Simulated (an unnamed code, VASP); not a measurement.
# Ag2Bi: VASP beside the unnamed code

One calculation is typed for both programs; each brings its own data sets. How far apart do they land? The cell is generated by rule, not measured, and may not be a known phase. The cell is taken from a series of runs on this material, whose earlier steps may have relaxed, scaled, displaced or heated it; both programs get it as it stands.

Main program and level: unnamed code; plane waves, with VASP 6.6.1 beside it; PBEsol.

The structure was built from a prototype and need not be the compound's stable phase.

**1. Starting point**

Symmetry: I4/mmm, No. 139, tetragonal system. The conventional cell has a = 3.501 Å, b = 3.501 Å, c = 10.310 Å, α = 90.00°, β = 90.00°, γ = 90.00°. Nearest to Bi lie 10 Ag at 3.12 to 3.26 Å. Nearest to Ag lie 4 Ag at 2.82 Å and 5 Bi at 3.12 to 3.26 Å. Farther neighbours are not listed.

**2. The unnamed code: relaxation of cell and atoms, PBEsol**

The unnamed code runs on its default PAW (the set named soft_2) files.

The relaxed volume is the usual yardstick between codes: in a stiff, nearly cubic crystal its relative difference is about their pressure difference at one cell divided by the bulk modulus.

input.yaml reads:

```yaml
crystal:
  lattice:
    - [-1.7504301747, 1.7504301747, 5.1547894087]
    - [1.7504301747, -1.7504301747, 5.1547894087]
    - [1.7504301747, 1.7504301747, -5.1547894087]
  atoms:
    - { symbol: Bi, position: [0.0, 0.0, 0.0] }
    - { symbol: Ag, position: [0.6840467238, 0.6840467238, 0.0] }
    - { symbol: Ag, position: [0.3159532762, 0.3159532762, 0.0] }
kpoints:
  mp_grid: { grid: [16, 16, 16] }
hamiltonian:
  xc: pbesol
scf:
  occupations: { method: methfessel_paxton, width: 0.2 }
output:
  forces: true
  stress: true
  eigenvalues: true
relax:
  adjacent_minimum: "off"
  f_tol: 0.001
  max_steps: 60
  cell: { stress_tol: 0.01 }
```

Run with:

```
dft run input.yaml --threads 8 --pin off --max-ram 14336MiB --backend cpu --events-out ev --progress --plain --runs-dir out
```

Numbers of over 12 decimals in the logs are rounded to 6 here.

The program printed:

```text
basis.fft_grid_basis auto: the FFT boxes are laid along the combinations [[1, 0, 1], [0, 1, 1], [0, 0, 1]] of the cell's own vectors, 3.501, 3.501 and 5.718 Å long. The dense box has 24×24×40 points. Along the cell's own vectors, as sized, it would have 40×40×40, 2.78 times as many. Of the 16 symmetry operations that the crystal satisfies within crystal.symmetry.tolerance (time reversal apart; of a slab, those that k [...]
Engine: dft, aarch64-unknown-linux-gnu
Pseudopotentials: kind: paw
Pseudopotential: Bi, paw, valence charge 15, recommended cutoff 420 eV (normal), Bi.paw
Pseudopotential: Ag, paw, valence charge 19, recommended cutoff 420 eV (normal), Ag.paw
Functional definition: PBEsol
  exchange = pbesol_x
  correlation = pbesol_c
Crystal: 3 atoms, lattice volume = 63.177 Å³
Basis set: ecut = 420 eV, 1217 PW (Γ), FFT grids on a1+a3, a2+a3, a3, exchange–correlation on 48×48×80 points (8 copies of the dense FFT grid, shifted against one another)
Bands: 32, of which v1, the nominal top of the filled ones, is band 27 counted from 1 (26 counted from 0)
Symmetry: 16 space group operations
Space group: I4/mmm (ITA 139), of the structure as read, at distance tolerance 4.0e-5 Å
k-points: 349 of 4096
Non-local potential: Bi, projectors of the file, l = 0: 2, l = 1: 2, l = 2: 2, l = 3: 2
Non-local potential: Ag, projectors of the file, l = 0: 3, l = 1: 2, l = 2: 2, l = 3: 1
PAW form: soft (Blöchl's): semilocal exchange-correlation on the pseudo side does not see the compensation charge
PAW frozen core: Bi, regenerated for the run's functional, and the local potential with it (the file was generated under x = pbe(κ = 0.804, μ = 0.219515), c = pbe(β = 0.066725))
PAW frozen core: Ag, regenerated for the run's functional, and the local potential with it (the file was generated under x = pbe(κ = 0.804, μ = 0.219515), c = pbe(β = 0.066725))
PAW one-centre angular grid: Bi, 590 points (default); XC on 64 Gauss nodes
PAW one-centre angular grid: Ag, 590 points (default); XC on 64 Gauss nodes
Initial density: superposition of atomic densities (neutral atoms: chi_scale 0, normalization atom), corrected by the library's trained network
Initial wavefunctions: pseudopotential atomic-orbital guess
Functional: x = pbesol(κ = 0.804, μ = 0.123457), c = pbesol(β = 0.046)
SCF iter   1: F=—  HF=-27286.226589 eV  |F-HF|=—  |Δ(HF+E_count)|=         —  Δρ=7.31e-3  dr2=3.27e-2  ethr=1.77e-3  ⟨swp⟩=5.2  Hψ=38534  notcnv=0
preconditioner: auto → Kerker (q_TF=auto, 2.650 Å⁻¹)  [metal: Δε(μ)=0.019 eV  Ē_g=14.253 eV  σ=0.200 eV  W_gap=0.08  n_scr=24 (ndim 8)  ℏωp=28.4 eV  f_vac=0.000  D(μ)=1.02/eV (n_scr^D=2)]
SCF iter   2: F=—  HF=-27286.219381 eV  |F-HF|=—  |Δ(HF+E_count)|=   7.21e-3  S|Δr|=    0.00e0  Δρ=1.83e-3  dr2=1.85e-3  ethr=6.17e-5  ⟨swp⟩=2.0  Hψ=17887  notcnv=0
SCF iter   3: F=—  HF=-27286.218946 eV  |F-HF|=—  |Δ(HF+E_count)|=   4.36e-4  S|Δr|=    0.00e0  Δρ=8.36e-4  dr2=3.14e-4  ethr=3.50e-6  ⟨swp⟩=2.3  Hψ=14350  notcnv=0
SCF iter   4: F=—  HF=-27286.218886 eV  |F-HF|=—  |Δ(HF+E_count)|=   5.93e-5  S|Δr|=    0.00e0  Δρ=1.50e-4  dr2=2.39e-5  ethr=5.92e-7  ⟨swp⟩=3.0  Hψ=22313  notcnv=0
SCF iter   5: F=—  HF=-27286.218872 eV  |F-HF|=—  |Δ(HF+E_count)|=   1.43e-5  S|Δr|=    0.00e0  Δρ=4.12e-5  dr2=2.10e-6  ethr=4.50e-8  ⟨swp⟩=2.7  Hψ=15266  notcnv=0
SCF iter   6: F=—  HF=-27286.218871 eV  |F-HF|=—  |Δ(HF+E_count)|=   5.38e-7  S|Δr|=    0.00e0  Δρ=1.04e-5  dr2=1.10e-7  ethr=3.95e-9  ⟨swp⟩=2.4  Hψ=15497  notcnv=0
SCF iter   7: F=-27286.218871 eV  HF=-27286.218871 eV  |F-HF|=8.18e-9  |Δ(HF+E_count)|=   2.10e-8  S|Δr|=    0.00e0  Δρ=3.88e-6  dr2=1.39e-8  ethr=1.89e-10  ⟨swp⟩=8.4  Hψ=49559  notcnv=0
SCF 1 converged in 7 iterations: F = -27286.218871 eV  dr2 = 1.39e-8
  greatest PAW one-centre occupation: 1.001 electrons in one spin orbital (limit 2), on the Ag atom at site 2 (counted from 0), in its partial waves of l = 0
relax step   1: F+E_penalty+E_count = -27286.21887140 eV  Δ(F+E_penalty+E_count) = +0.000e0 eV  max|allowed force component| = 7.976e-4 eV/Å  Δτ_max = 0.0000 Å  P = +0.000 GPa  Ω = 63.177 Å³  (7 SCF iters, dr2 threshold 1.00e-7 eV, accepted)
[...]
relax step   4: F+E_penalty+E_count = -27286.21887793 eV  Δ(F+E_penalty+E_count) = -2.399e-6 eV  max|allowed force component| = 7.948e-4 eV/Å  Δτ_max = 0.0000 Å  P = -0.034 GPa  Ω = 63.199 Å³  energy of the carried Pulay correction = -4.692e-6 eV  (8 SCF iters, accepted)
[...]
relax step   5: F+E_penalty+E_count = -27286.21888677 eV  Δ(F+E_penalty+E_count) = -8.846e-6 eV  max|allowed force component| = 3.050e-3 eV/Å  Δτ_max = 0.0007 Å  P = +0.018 GPa  Ω = 63.163 Å³  energy of the carried Pulay correction = +3.921e-6 eV  (4 SCF iters, dr2 threshold 3.34e-9 eV, accepted)
[...]
relax step   6: F+E_penalty+E_count = -27286.21888697 eV  Δ(F+E_penalty+E_count) = -1.935e-7 eV  max|allowed force component| = 8.237e-5 eV/Å  Δτ_max = 0.0006 Å  P = -0.000 GPa  Ω = 63.173 Å³  energy of the carried Pulay correction = +1.441e-6 eV  (5 SCF iters, dr2 threshold 1.10e-9 eV, accepted)
[...]
relax step   7: F+E_penalty+E_count = -27286.21888699 eV  Δ(F+E_penalty+E_count) = -2.183e-8 eV  max|allowed force component| = 7.937e-5 eV/Å  Δτ_max = 0.0000 Å  P = -0.000 GPa  Ω = 63.173 Å³  stress off target by 1.14e-3 GPa  SCF on the basis re-selected at this cell (its energy is not comparable with the rows above)  (6 SCF iters)
basis re-selected at this cell: Δ(F+E_penalty+E_count) = -2.183e-8 eV, ΔP = -0.000 GPa vs the last step (what re-selecting the basis moved, of the pressure what is left beyond the Pulay correction that the steps carried, after the strain that the cell walked since its last selection, with what the two solves' SCF thresholds leave and, on support functions, any second-order correction that the steps lacked; it is no m [...]
SCF converged after 6 iterations
Stability not checked: this state was not tested for a lower state beside it, because cold or Methfessel-Paxton smearing, or corrected tetrahedra, fill the levels in a way that the test cannot read (fill_not_monotonic; see scf.lower_state_search)
Free energy (F): -27286.218887 eV
Harris-Foulkes:  -27286.218887 eV  (|F-HF|=7.28e-12)
Internal energy: -27286.218327 eV  (E = F + TS)
E sigma→0 (E₀):  -27286.218747 eV
Entropy (-TS):   -0.000560 eV (-0.187 meV/atom)
Fermi energy:    15.236374 eV
--- Per-component energies (eV) ---
  E_band       = -584.426537
  E_kinetic    = 1358.061707
  E_local      = -6391.414901  (includes V_loc(G=0)·N_el)
  E_nonlocal   = 727.906520
  E_hartree    = 2722.445572
  E_xc         = -518.058723
  E_vxc        = -613.351351  (∫ρ·V_xc dr)
  E_paw        = -18179.075148  (= ΣΔE_a)
  E_vpaw       = -1110.519792  (= ΣTr[D̂ρ^β])
  E_aug_tail   = 0.000122  (compensation charges beyond the density's cutoff)
  E_ewald      = -7006.818705
  E_core_change = 0.735230  (= ΣΔE_core)
  E_smearing   = -0.000560  (= −TS)
  E_closure    = -0.000000  (closes the sum)
  Σ components = -27286.218887   (vs F -27286.218887, Δ=0.00e0)
--- Forces (eV/Å), atoms counted from 1 ---
  atom   1  Bi    -0.00000000     0.00000000     0.00000000
  atom   2  Ag     0.00000000     0.00000000    -0.00007937
  atom   3  Ag    -0.00000000    -0.00000000     0.00007937
  max |Σ_I F_I| component: 7.32e-19 eV/Å
--- Stress (GPa, compression-positive) ---
       -0.001144       0.000000       0.000000
        0.000000      -0.001144       0.000000
        0.000000      -0.000000       0.001060
  P = ⅓ Tr σ = -0.0004 GPa (-0.004 kbar)
--- Band table (eV; the first three rows and the last of 349) ---
  k-point 0: bands = [... 23 lower, 11.7548, 12.4601, 12.7362, 17.9654, 17.9654, 19.9897, 21.6389, 21.6389, ... 1 higher]
  k-point 1: bands = [... 23 lower, 11.7487, 12.5209, 12.8365, 17.1320, 17.6000, 20.7815, 20.9838, 21.2374, ... 1 higher]
  k-point 2: bands = [... 23 lower, 11.6994, 12.7228, 13.1642, 15.9435, 16.8283, 19.6768, 20.3509, 22.6265, ... 1 higher]
  k-point 348: bands = [... 23 lower, 11.2557, 11.7614, 16.7413, 16.7413, 18.2543, 18.4755, 22.4645, 23.7194, ... 1 higher]
--- Relaxed structure (6 steps of the walk, 5 accepted, 1 SCFs on fresh bases) ---
  F+E_penalty+E_count = -27286.21888699 eV   max|allowed force component| = 7.937e-5 eV/Å   (the final SCF, on the basis selected at the relaxed cell)
  cell:  # Å, volume = 63.1734 Å³
    - [-1.752175, 1.752175, 5.144219]
    - [1.752175, -1.752175, 5.144219]
    - [1.752175, 1.752175, -5.144219]
  atoms:
    - { symbol: Bi, position: [0, 0, 0] }
    - { symbol: Ag, position: [0.684059, 0.684059, 0] }
    - { symbol: Ag, position: [0.315941, 0.315941, 0] }
```

The job ended after 27 s (8 threads of Arm Neoverse V2, shared host; peak memory 0.84 GiB).

In the SCF lines HF is the Harris–Foulkes energy and dr2 the Hartree energy of the density residual, in eV; the loop may stop once dr2 is under the threshold and the program's other checks hold. Hψ counts applications of the Hamiltonian.

[end of part 1 of 2]

[Lines on the potential files, build, host, timing and source positions are cut from VASP's logs without a mark.]

[Logs are printed without paths, hosts, clocks, repeated set-up lines and the standing remarks that a program may print on its own settings, such as how far it seeks lower states.]

[Hosts, paths, dates, database ids (printed as entryN), source tags and the programs' standing remarks are cut or masked in the printed files.]

[VASP runs that did not converge can be left out without a line of their own.]
